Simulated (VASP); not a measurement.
LuTeCl: relaxation of the atoms with PBE+D3(BJ)

The system is LuTeCl, a slab with vacuum.

```xyz
3
Lattice="3.8703 0.0000 0.0000 -1.9352 3.4202 0.0000 0.0000 0.0000 32.0000" Properties=species:S:1:pos:R:3 pbc="T T T"
Lu    0.0000    0.0000   15.9662
Te    0.0000    2.2801   17.7774
Cl    0.0000    2.2801   14.2565
```

The cell was built by a generator and needn't be a form met in nature.

The cell isn't the ideal one: strain along x -0.020, atoms relaxed.

```
Program                : VASP 6.6.1
Task                   : relaxation of the atoms
Functional             : PBE
Dispersion             : D3(BJ)
Potentials or basis    : VASP PAW PBE potentials, release 64 (Lu, Te, Cl)
Cutoff                 : 520 eV
k mesh                 : 9 × 9 × 1
Occupations            : gaussian, width 0.02 eV
Spin                   : no spin polarisation
Dipole correction      : yes
Further INCAR settings : ALGO = Fast; EDIFF = 1e-07; IBRION = 2; EDIFFG = -0.01; NSW = 60
```

* Energy gained by relaxing: 0.7 meV/atom
* Ionic steps: 8
* Largest force after relaxing: 0.010 eV/Å
* Band gap on the k mesh: 0.79 eV, indirect (least direct gap 1.26 eV)
* Dispersion energy per atom: -0.225 eV

Forces on the atoms (eV/Å):
```
Lu   0.000 -0.005  0.004
Te   0.000 -0.005 -0.005
Cl   0.000  0.010  0.001
```

Step by step:
```tsv
step	energy change (eV)	largest force (eV/Å)	pressure (GPa)
1	0.0000	0.1862	0.21
2	-0.0017	0.0590	0.18
3	-0.0018	0.0584	0.15
4	-0.0021	0.0258	0.14
5	-0.0022	0.0118	0.13
6	-0.0022	0.0113	0.13
7	-0.0022	0.0118	0.13
8	-0.0022	0.0099	0.13
```

Final structure:
```
CELL_PARAMETERS angstrom
3.87033 0.00000 0.00000
-1.93516 3.42021 0.00000
0.00000 0.00000 32.00000
ATOMIC_POSITIONS crystal
Lu 0.00101 0.00202 0.49881
Te 0.33185 0.66370 0.55597
Cl 0.33381 0.66761 0.44522
```

Levels at points of the mesh, in eV from the valence-band top:
| k point | band 15 | band 16 | band 17 | band 18 | band 19 | band 20 | band 21 | band 22 | band 23 |
| --- | --- | --- | --- | --- | --- | --- | --- | --- | --- |
| (0.00, 0.00, 0.00) | -4.07 | -4.02 | -2.04 | -0.16 | 0.00 | 2.14 | 2.32 | 3.01 | 3.17 |

Wall time 25 min on 1 thread of Intel(R) Xeon(R) 6975P-C (Granite Rapids) (shared host), peak memory 0.73 GiB.

Caveat: spin-orbit coupling is left out, which moves the levels of the heavy elements.
